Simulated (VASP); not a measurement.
OSZICAR of a VASP run on SnS (space group Pnma):

**OSZICAR**
```
       N       E                     dE             d eps       ncg     rms          rms(c)
DAV:   1     0.735213996726E+03    0.73521E+03   -0.28019E+04  2424   0.159E+03
DAV:   2     0.833974355799E+02   -0.65182E+03   -0.63249E+03  2344   0.477E+02
DAV:   3    -0.297759908957E+02   -0.11317E+03   -0.10853E+03  2800   0.178E+02
DAV:   4    -0.364220956853E+02   -0.66461E+01   -0.65700E+01  2696   0.450E+01
DAV:   5    -0.366747542505E+02   -0.25266E+00   -0.25232E+00  2880   0.852E+00    0.121E+01
DAV:   6    -0.353545733401E+02    0.13202E+01   -0.30539E+00  3192   0.792E+00    0.816E+00
DAV:   7    -0.353630231569E+02   -0.84498E-02   -0.10150E+00  2968   0.341E+00    0.281E+00
DAV:   8    -0.353533921285E+02    0.96310E-02   -0.11197E-01  3112   0.201E+00    0.485E-01
DAV:   9    -0.353538535200E+02   -0.46139E-03   -0.14430E-02  2792   0.721E-01    0.154E-01
DAV:  10    -0.353540567496E+02   -0.20323E-03   -0.12075E-03  2896   0.158E-01    0.999E-02
DAV:  11    -0.353541765692E+02   -0.11982E-03   -0.32243E-04  3216   0.908E-02    0.296E-02
DAV:  12    -0.353541717882E+02    0.47810E-05   -0.70223E-05  3008   0.398E-02    0.109E-02
DAV:  13    -0.353541756323E+02   -0.38441E-05   -0.10766E-05  2160   0.183E-02    0.414E-03
DAV:  14    -0.353541757121E+02   -0.79815E-07   -0.12159E-06  1744   0.846E-03
   1 F= -.35354176E+02 E0= -.35354176E+02  d E =-.221407E-31
```

### Question
Which electronic solver shows in the log?

### Answer
It is blocked Davidson (ALGO = Normal, or the opening steps of other solvers). The INCAR had ALGO = Normal.

### Question
Can the final energy be trusted as converged?

### Answer
The run converged. It stopped with EDIFF = 1E-6, NELM = 100 (PBE GGA, plane waves, VASP's PBE PAW potentials (set 64)).

The structure comes from a computed database's SnS entry; how it stands against other phases isn't given here. The cell was not relaxed at this level. The run is one of a series of settings (KPOINTS 2×6×5 Γ-centred mesh against the base run), some of them coarse on purpose.
